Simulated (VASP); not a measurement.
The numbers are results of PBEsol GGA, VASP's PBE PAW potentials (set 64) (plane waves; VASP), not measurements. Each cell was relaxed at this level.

Without a dispersion term in the relaxation, distances and binding between the weakly bound layers of CrSe are unreliable, and so is what depends on them. The moments of CrSe were started parallel, and other spin orders were not tried.  

### Question
Which of these has an unstable (imaginary) mode at Γ?
(A) Ca3Tl, Fm-3m (225)
(B) BiSe, Fm-3m (225)
(C) CrSe, P4/nmm (129)
(D) BaTiO3, Pm-3m (221)

### Answer
D, BaTiO3, Pm-3m (221). Its optical Γ-point modes are 198i (×3), 178 (×3), 287 (×3), 464 (×3) cm⁻¹.
